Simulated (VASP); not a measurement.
# ZrRe2 with r2SCAN + rVV10: from relaxation to properties, part 3 of 9

Aim: relax ZrRe2 with r2SCAN + rVV10, compute its properties on that cell and hold them against experiment. The start is a cell from a database of measured crystal structures.

VASP 6.6.1; r2SCAN with rVV10; plane waves and PAW (Zr_sv, Re).

Still holding for the runs below: The k-mesh is coarse for a metal.

So far. Step 2 (Relaxing cell and atoms (r2SCAN + rVV10)): It ends with a largest force of 0.007 eV/Å and a pressure of 0.02 GPa. The volume lies +0.5 % from that of the database's start. The relaxed cell has a = 5.264, c = 8.628 Å (conventional setting).

## 3. Single point with fields (r2SCAN + rVV10)

The relaxed cell gets a fresh self-consistent run, on a basis set for its own volume, to fix the density and to check the remaining stress.

Contents of INCAR:

```
SYSTEM = ZrRe2
PREC = Accurate
ENCUT = 400
EDIFF = 1E-06
NELM = 100
ISMEAR = 1
SIGMA = 0.2
LREAL = .FALSE.
ALGO = Normal
METAGGA = R2SCAN
LUSE_VDW = .TRUE.
IVDW_NL = 2
BPARAM = 11.95
CPARAM = 0.0093
LASPH = .TRUE.
NBANDS = 64
LORBIT = 11
LWAVE = .FALSE.
LCHARG = .TRUE.
ISIF = 2
LELF = .TRUE.
LVHAR = .TRUE.
```

Contents of POSCAR:

```
ZrRe2
1.0
    5.2639672274      0.0000000000      0.0000000000
   -2.6319836137      4.5587293436      0.0000000000
    0.0000000000      0.0000000000      8.6276384315
Zr Re
4 8
Direct
    0.3333333333      0.6666666667      0.0614598214
    0.6666666667      0.3333333333      0.5614598214
    0.3333333333      0.6666666667      0.4385401786
    0.6666666667      0.3333333333      0.9385401786
    0.8283575507      0.6567151014      0.2500000000
    0.1716424493      0.8283575507      0.7500000000
    0.3432848986      0.1716424493      0.2500000000
    0.1716424493      0.3432848986      0.7500000000
    0.8283575507      0.1716424493      0.2500000000
    0.6567151014      0.8283575507      0.7500000000
    0.0000000000      0.0000000000      0.0000000000
    0.0000000000      0.0000000000      0.5000000000
```

Contents of KPOINTS:

```
Automatic mesh
0
Gamma
6 6 3
0 0 0
```

Potentials, in the order of the species: Zr_sv and Re (PBE family, release 64).

Run with:

```console
> mpirun -np 8 vasp_std
```

Log:

```text
[banner, memory and clock lines left out]
running    8 mpi-ranks, on    1 nodes
 distrk:  each k-point on    8 cores,    1 groups
 distr:  one band on    1 cores,    8 groups

 POSCAR found type information on POSCAR ZrRe
 POSCAR found :  2 types and      12 ions
 [... a notice as in an earlier step ...]

 [... a notice as in an earlier step ...]

 [... a notice as in an earlier step ...]

 LDA part: xc-table for (None), standard interpolation
 POSCAR, INCAR and KPOINTS ok, starting setup
 FFT: planning ... GRIDC
 FFT: planning ... GRID_SOFT
 FFT: planning ... GRID
 WAVECAR not read
 entering main loop
       N       E                     dE             d eps       ncg     rms          rms(c)
Total rVV10 correction in eV:      2.0484761   141.1329147
DAV:   1     0.109753809441E+04    0.10975E+04   -0.37885E+04  3240   0.181E+03
DAV:   2    -0.278446806058E+03   -0.13760E+04   -0.13158E+04  3360   0.160E+03
DAV:   3    -0.487450820814E+03   -0.20900E+03   -0.19468E+03  3544   0.636E+02
DAV:   4    -0.530581857515E+03   -0.43131E+02   -0.41372E+02  3416   0.279E+02
DAV:   5    -0.540752215172E+03   -0.10170E+02   -0.99261E+01  3264   0.120E+02    0.799E+01
Total rVV10 correction in eV:      1.8871994   141.1329146
DAV:   6    -0.514442813466E+03    0.26309E+02   -0.38460E+01  3384   0.621E+01    0.304E+01
Total rVV10 correction in eV:      1.8062033   141.1329147
DAV:   7    -0.514212830202E+03    0.22998E+00   -0.17141E+01  3344   0.288E+01    0.127E+01
Total rVV10 correction in eV:      1.7771559   141.1329146
DAV:   8    -0.513852734154E+03    0.36010E+00   -0.52962E+00  3456   0.271E+01    0.304E+00
Total rVV10 correction in eV:      1.7746004   141.1329148
DAV:   9    -0.513955642460E+03   -0.10291E+00   -0.10910E+00  3456   0.923E+00    0.164E+00
Total rVV10 correction in eV:      1.7678947   141.1329149
DAV:  10    -0.513965385817E+03   -0.97434E-02   -0.24899E-01  3368   0.385E+00    0.384E-01
Total rVV10 correction in eV:      1.7669176   141.1329149
DAV:  11    -0.513972203008E+03   -0.68172E-02   -0.63772E-02  3384   0.214E+00    0.192E-01
Total rVV10 correction in eV:      1.7673266   141.1329149
DAV:  12    -0.513974167134E+03   -0.19641E-02   -0.19896E-02  3584   0.973E-01    0.934E-02
Total rVV10 correction in eV:      1.7673722   141.1329149
DAV:  13    -0.513974745558E+03   -0.57842E-03   -0.59968E-03  3552   0.533E-01    0.720E-02
Total rVV10 correction in eV:      1.7674553   141.1329149
DAV:  14    -0.513974893101E+03   -0.14754E-03   -0.17434E-03  3456   0.323E-01    0.449E-02
Total rVV10 correction in eV:      1.7674414   141.1329149
DAV:  15    -0.513974927952E+03   -0.34851E-04   -0.56198E-04  3232   0.150E-01    0.157E-02
Total rVV10 correction in eV:      1.7674140   141.1329149
DAV:  16    -0.513974948175E+03   -0.20223E-04   -0.17261E-04  2448   0.896E-02    0.840E-03
Total rVV10 correction in eV:      1.7674091   141.1329149
DAV:  17    -0.513974955399E+03   -0.72244E-05   -0.56786E-05  1992   0.446E-02    0.737E-03
Total rVV10 correction in eV:      1.7674028   141.1329149
DAV:  18    -0.513974959799E+03   -0.44003E-05   -0.20225E-05  2096   0.391E-02    0.650E-03
Total rVV10 correction in eV:      1.7673965   141.1329149
DAV:  19    -0.513974960348E+03   -0.54865E-06   -0.61474E-06  1856   0.210E-02
Total rVV10 correction in eV:      1.7674071   141.1329149
Total rVV10 correction in eV:      1.7673993   141.1329149
   1 F= -.51397496E+03 E0= -.51397617E+03  d E =0.362744E-02
```

The job ended after 97 s (8 MPI ranks of AMD EPYC 9R14 (Zen 4), shared host; peak memory 1.5 GiB).

OUTCAR, selected parts (step 3):

```text
  LATTYP: Found a hexagonal cell.
 ALAT       =     5.2639672274
 C/A-ratio  =     1.6389992678

 Found     14 irreducible k-points:

   ENCUT  =  400.0 eV  29.40 Ry    5.42 a.u.   8.58  8.58 14.07*2*pi/ulx,y,z

   NELECT =     104.0000    total number of electrons

 E-fermi :   8.6358

 k-point     1 :       0.0000    0.0000    0.0000
  band No.  band energies     occupation
    ...
     44       7.5512      2.00000
     45       7.9060      2.00000
     46       7.9060      2.00000
     47       8.4913      1.93504
     48       8.4977      1.91294
     49       8.7291      0.29753
     50       8.7291      0.29753
     51       8.9129     -0.06459
     52       8.9375     -0.05455
     53       8.9375     -0.05455
    ...

 k-point     2 :       0.1667    0.0000    0.0000
  band No.  band energies     occupation
    ...
     47       7.8861      2.00000
     48       8.0841      2.00068
     49       8.4381      2.04782
     50       8.5437      1.69531
     51       8.6615      0.78459
     52       8.8906     -0.07022
     53       8.9277     -0.05884
     54       8.9875     -0.03215
     55       9.0814     -0.00715
     56       9.2764     -0.00006
    ...

  Total        0.0017593      0.0017593      0.0962563      0.0000000      0.0000000      0.0000000
  in kB        0.0136145      0.0136145      0.7448878      0.0000000      0.0000000      0.0000000
  external PRESSURE =       0.2573722 kB  Pullay stress =       0.0000000 kB

  energy-cutoff  :      400.00
  volume of cell :      207.04
      direct lattice vectors                 reciprocal lattice vectors
     5.263967227  0.000000000  0.000000000     0.189970788  0.109679685  0.000000000
    -2.631983614  4.558729344  0.000000000     0.000000000  0.219359371  0.000000000
     0.000000000  0.000000000  8.627638431     0.000000000  0.000000000  0.115906573

 POSITION                                       TOTAL-FORCE (eV/Angst)
 -----------------------------------------------------------------------------------
     -0.00000      3.03915      0.53025         0.000000      0.000000      0.007144
      2.63198      1.51958      4.84407         0.000000      0.000000      0.007144
     -0.00000      3.03915      3.78357         0.000000      0.000000     -0.007144
      2.63198      1.51958      8.09739         0.000000      0.000000     -0.007144
      2.63198      2.99379      2.15691         0.000000      0.008071     -0.000000
     -1.27670      3.77626      6.47073        -0.006989      0.004035     -0.000000
      1.35528      0.78247      2.15691        -0.006989     -0.004035     -0.000000
      0.00000      1.56494      6.47073         0.000000     -0.008071     -0.000000
      3.90869      0.78247      2.15691         0.006989     -0.004035      0.000000
      1.27670      3.77626      6.47073         0.006989      0.004035      0.000000
      0.00000      0.00000      0.00000         0.000000      0.000000     -0.000000
      0.00000      0.00000      4.31382         0.000000      0.000000     -0.000000
 -----------------------------------------------------------------------------------
    total drift:                                0.000000     -0.000000      0.000000

  FREE ENERGIE OF THE ION-ELECTRON SYSTEM (eV)
  ---------------------------------------------------
  free  energy   TOTEN  =      -513.9749603480 eV

  energy  without entropy=     -513.9785877851  energy(sigma->0) =     -513.97616949

[... 5 parts as in an earlier step ...]

[... 7 further parts left out ...]
```

Numbers from this step:

| Property | Result |
| --- | --- |
| SCF cycles | 19 |
| free energy (TOTEN) | -513.9750 eV |
| energy at zero smearing | -513.9762 eV |
| pressure | 0.02574 GPa |

Valence electrons inside each PAW sphere by angular momentum. Sphere charges, by row:

```tsv
atom	s (e)	p (e)	d (e)	tot (e)
Zr1	2.188	6.017	1.478	9.684
Zr2	2.188	6.017	1.478	9.684
Zr3	2.188	6.017	1.478	9.684
Zr4	2.188	6.017	1.478	9.684
Re5	0.662	0.668	4.814	6.144
Re6	0.662	0.668	4.814	6.144
Re7	0.662	0.668	4.814	6.144
Re8	0.662	0.668	4.814	6.144
Re9	0.662	0.668	4.814	6.144
Re10	0.662	0.668	4.814	6.144
Re11	0.639	0.677	4.778	6.095
Re12	0.639	0.677	4.778	6.095
```

ELF in the ac plane at fractional y = 0.333, with atoms of Zr and Re within 0.2 Å of it. It is the smooth field of the valence electrons, not physical close to the nuclei.

Ten even steps from '0' (0.00) to '9' (0.80), each cell a mean:
```
665565249999723
666665249989723
555555227999524
333333323675224
200013432111243
200003453112554
200003452111353
211123422342233
444444325998324
665665238999623
666665249989723
655565238999513
644456413675225
654456532222246
555555544444445
345543334665433
345532234665432
345532234675432
345532234675432
345532334665432
455544444555444
654456543223356
644456422342235
554455326998414
```
Columns run along a (5.3 Å), rows up along c (8.6 Å). Atoms in or near the plane, at fractional coordinates: Zr at (0.67, 0.56), Zr at (0.67, 0.94), Re at (0.17, 0.75).

Electrostatic potential energy in the ac plane at fractional y = 0.333, with atoms of Zr and Re within 0.2 Å of it. With pseudopotentials it is smooth inside the atoms' cores, unlike the true potential.

Ten even steps from '_' (-63 eV) to '@' (2 eV), each cell a mean:
```
@@@@@@@@@@@@@@**::______==%%@@
@@@@@@@@@@@@@@**..______--%%@@
@@@@%%@@@@@@@@##--..__..++%%@@
%%######%%@@@@@@##====++%%@@@@
##**++++**%%@@@@@@%%%%@@@@@@@@
**++====++##@@@@@@@@@@@@@@@@%%
##++====**%%@@@@@@@@@@@@@@@@@@
%%******##%%@@@@%%##**##@@@@@@
@@%%%%%%%%@@@@%%++::..--**@@@@
@@@@@@@@@@@@@@**::______==%%@@
@@@@@@@@@@@@@@**..______--%%@@
@@@@@@@@@@@@@@##--____..++%%@@
@@@@@@@@@@@@@@@@##====++%%@@@@
@@@@@@@@@@@@@@@@@@%%%%@@@@@@@@
@@@@@@@@@@@@@@@@@@@@@@@@@@@@@@
@@@@@@@@@@%%%%%%@@@@@@@@@@%%%%
%%@@@@@@%%######%%@@@@%%%%####
##%%@@@@%%##**####@@@@%%##****
##@@@@@@%%##**##%%@@@@%%######
%%@@@@@@@@%%##%%%%@@@@@@%%%%%%
@@@@@@@@@@@@@@@@@@@@@@@@@@@@@@
@@@@@@@@@@@@@@@@@@@@@@@@@@@@@@
@@@@@@@@@@@@@@@@%%****##@@@@@@
@@@@@@@@@@@@@@%%++::..--**@@@@
```
Columns run along a (5.3 Å; values clipped at the 3rd and 97th percentile), rows up along c (8.6 Å). Atoms in or near the plane, at fractional coordinates: Zr at (0.67, 0.56), Zr at (0.67, 0.94), Re at (0.17, 0.75).

Valence density in the ac plane at fractional y = 0.333, with atoms of Zr and Re within 0.2 Å of it. It is the smooth field of the valence electrons, not physical close to the nuclei.

Ten steps, logarithmic in the rise over the least value, from '_' (0.1 e/Å³) to '@' (5.5 e/Å³), each cell a mean:
```
..::::::::....==%%@@@@@@**--..
::::::::::..::++%%@@@@@@##--..
::--------::::==##%%@@%%++::::
--==++++==--::::==****++--::::
==++**++++--::....::::::..::--
++******++==::..________..::--
==++****++==::....____....::--
==++++++==--::::--==++==::::::
--======--::::--**##%%##++::::
::::----::::::==##@@@@%%**--..
..::::::::..::++%%@@@@@@##--..
..::::::......==##%%@@%%**::..
..::::::......::==****++--....
..::::::::......::----::::....
::::::::::::::::::::::::::::::
--::::::::--------------------
==--::::--========----====++==
==--::--==++++++========++++++
==--::----==++++========++++++
--::::::----====--------======
::::::::::::----::::::::::----
::::::::::::::::::::::::::::::
..::::::........--==++==::....
..::::::......--**##%%##++::..
```
Columns run along a (5.3 Å), rows up along c (8.6 Å). Atoms in or near the plane, at fractional coordinates: Zr at (0.67, 0.56), Zr at (0.67, 0.94), Re at (0.17, 0.75).

In this run the pressure is 0.03 GPa, small enough to go on.

(Continued in part 4 of 9.)

[Lines on the potential files, build, host, timing and source positions are cut from VASP's logs without a mark.]

[Logs are printed without paths, hosts, clocks, repeated set-up lines and the standing remarks that a program may print on its own settings, such as how far it seeks lower states.]

[Hosts, paths, dates, database ids (printed as entryN), source tags and the programs' standing remarks are cut or masked in the printed files.]

[A measured line is paired with the nearest computed mode of its activity, which favours agreement.]

[In band tables of VASP the shares of atoms and orbitals are scaled to a sum of 1 inside the atoms' spheres.]
